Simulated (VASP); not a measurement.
All values below come from PBE GGA, VASP's PBE PAW potentials (set 64) (plane waves; VASP).

VASP input:

POSCAR:
```
FeO
1
    4.5085765562     2.4860809200     2.4860809200
    2.4860809200     4.5085765562     2.4860809200
    2.4860809200     2.4860809200     4.5085765562
Fe O
2 2
Direct
  0.0000000000   0.0000000000   0.0000000000
  0.5000000000   0.5000000000   0.5000000000
  0.2500000000   0.2500000000   0.2500000000
  0.7500000000   0.7500000000   0.7500000000
```

### INCAR
```
# general
SYSTEM  = FeO
PREC    = Accurate
ENCUT   = 520   # plane-wave cut-off (eV)
LREAL   = .FALSE.   # projection in real space or not
LASPH   = .TRUE.   # aspherical one-centre terms

# electronic loop
EDIFF   = 1E-6
NELM    = 100
ALGO    = Normal   # blocked Davidson
LMAXMIX = 4   # l cut-off of mixed one-centre charges

# smearing
ISMEAR  = 0
SIGMA   = 0.05   # width (eV)

# functional
GGA     = PE   # PBE

# spin
ISPIN   = 2   # spin-polarised
MAGMOM  = 3.4 -3.4 0.0 0.0

# output
LWAVE   = .FALSE.
LCHARG  = .TRUE.
LORBIT  = 10
```

File KPOINTS:
```
Automatic mesh
0
Gamma
8 8 8
0 0 0
```

POTCAR, in this order: Fe O (PBE.64 set). Program: vasp_std.

The run wrote:

File OSZICAR:
```
       N       E                     dE             d eps       ncg     rms          rms(c)
DAV:   1     0.252491702312E+03    0.25249E+03   -0.14012E+04  4752   0.189E+03
DAV:   2     0.557123839424E+01   -0.24692E+03   -0.23836E+03  4712   0.404E+02
DAV:   3    -0.331747617211E+02   -0.38746E+02   -0.36912E+02  6850   0.166E+02
DAV:   4    -0.350809018502E+02   -0.19061E+01   -0.18610E+01  6328   0.365E+01
DAV:   5    -0.351280762382E+02   -0.47174E-01   -0.47103E-01  6544   0.524E+00    0.230E+01
DAV:   6    -0.313536411072E+02    0.37744E+01   -0.67867E+01  7318   0.112E+02    0.258E+01
DAV:   7    -0.299119135708E+02    0.14417E+01   -0.11563E+01  7544   0.730E+01    0.125E+01
DAV:   8    -0.299904546331E+02   -0.78541E-01   -0.13570E+00  5096   0.103E+01    0.762E+00
DAV:   9    -0.299530781479E+02    0.37376E-01   -0.36662E-01  8060   0.131E+01    0.188E+00
DAV:  10    -0.299425203926E+02    0.10558E-01   -0.11736E-01  6494   0.908E+00    0.342E-01
DAV:  11    -0.299436265874E+02   -0.11062E-02   -0.25443E-02  7232   0.167E+00    0.958E-02
DAV:  12    -0.299436776525E+02   -0.51065E-04   -0.58169E-04  6336   0.271E-01    0.648E-02
DAV:  13    -0.299436864544E+02   -0.88018E-05   -0.13924E-04  5930   0.260E-01    0.482E-02
DAV:  14    -0.299436754482E+02    0.11006E-04   -0.49234E-05  7326   0.176E-01    0.107E-02
DAV:  15    -0.299436760680E+02   -0.61983E-06   -0.53677E-06  4842   0.244E-02
   1 F= -.29943676E+02 E0= -.29940671E+02  d E =-.600952E-02  mag=    -0.0000
```

File OUTCAR:
```
------------------------ aborting loop because EDIFF is reached ----------------------------------------
  FORCE on cell =-STRESS in cart. coord.  units (eV):
  Direction    XX          YY          ZZ          XY          YZ          ZX
  --------------------------------------------------------------------------------------
  Total        0.0339770      0.0339770      0.0339770     -0.0594772     -0.0594772     -0.0594772
  in kB        1.4037110      1.4037110      1.4037110     -2.4572196     -2.4572196     -2.4572196
  external PRESSURE =       1.4037110 kB  Pullay stress =       0.0000000 kB
  volume of cell :       38.78
      direct lattice vectors                 reciprocal lattice vectors
     4.508576556  2.486080920  2.486080920     0.364784768 -0.129653876 -0.129653876
     2.486080920  4.508576556  2.486080920    -0.129653876  0.364784768 -0.129653876
     2.486080920  2.486080920  4.508576556    -0.129653876 -0.129653876  0.364784768
 POSITION                                       TOTAL-FORCE (eV/Angst)
 -----------------------------------------------------------------------------------
      0.00000      0.00000      0.00000         0.000000      0.000000     -0.000000
      4.74037      4.74037      4.74037         0.000000     -0.000000     -0.000000
      2.37018      2.37018      2.37018        -0.000000      0.000000      0.000000
      7.11055      7.11055      7.11055         0.000000      0.000000      0.000000
 -----------------------------------------------------------------------------------
    total drift:                                0.000000     -0.000000     -0.000000
  FREE ENERGIE OF THE ION-ELECTRON SYSTEM (eV)
  ---------------------------------------------------
  free  energy   TOTEN  =       -29.9436760680 eV

  energy  without entropy=      -29.9376665495  energy(sigma->0) =      -29.94067131

 total charge

# of ion       s       p       d       tot
------------------------------------------
    1        0.297   0.372   6.134   6.804
    2        0.297   0.372   6.134   6.804
    3        1.564   3.422   0.000   4.987
    4        1.564   3.422   0.000   4.987
--------------------------------------------------
tot          3.724   7.589  12.269  23.582

 magnetization (x)

# of ion       s       p       d       tot
------------------------------------------
    1        0.002  -0.007   3.399   3.394
    2       -0.002   0.007  -3.399  -3.394
    3        0.000   0.000   0.000   0.000
    4        0.000   0.000   0.000   0.000
--------------------------------------------------
tot          0.000   0.000   0.000   0.000
```
(Selected blocks of OUTCAR.)

### OUTCAR
```
 val. band max:        6.2389086719   @ k =   0.2500   0.1250  -0.0000

 cond. band min:       6.2575415030   @ k =  -0.1250   0.1250   0.0000


 Fermi energy:         6.2533129750

 spin component 1

 k-point     1 :       0.0000    0.0000    0.0000
  band No.  band energies     occupation
      1     -14.2339      1.00000
      2     -13.3119      1.00000
      3      -2.4763      1.00000
      4       0.9753      1.00000
      5       0.9754      1.00000
      6       2.0687      1.00000
      7       2.7819      1.00000
      8       3.1373      1.00000
      9       3.1373      1.00000
     10       3.2780      1.00000
     11       3.2780      1.00000
     12       4.2584      1.00000
     13       4.2584      1.00000
     14       5.7529      1.00000
     15       6.3713      0.00042
     16       6.3714      0.00042
     17       7.3879      0.00000
     18       8.1250      0.00000

 k-point     2 :       0.1250   -0.0000   -0.0000
  band No.  band energies     occupation
      1     -14.0662      1.00000
      2     -13.2509      1.00000
      3      -2.1757      1.00000
      4       0.7127      1.00000
      5       1.0208      1.00000
      6       1.5602      1.00000
      7       2.0980      1.00000
      8       2.6241      1.00000
      9       2.8811      1.00000
     10       3.3539      1.00000
     11       3.5624      1.00000
     12       4.4224      1.00000
     13       4.5663      1.00000
     14       5.8702      1.00000
     15       6.3146      0.04146
     16       6.5067      0.00000
     17       7.7492      0.00000
     18       8.1133      0.00000

 k-point     3 :       0.2500   -0.0000   -0.0000
  band No.  band energies     occupation
      1     -13.6384      1.00000
      2     -13.0892      1.00000
      3      -1.4383      1.00000
      4      -0.0144      1.00000
      5       0.2389      1.00000
      6       1.0712      1.00000
      7       1.1749      1.00000
...
```

The compound is FeO in the rock salt, AFM-II order structure. It was relaxed first. The k-mesh is coarse (spacing up to 0.32 per Å, 2π included), so the numbers may not be converged in it.
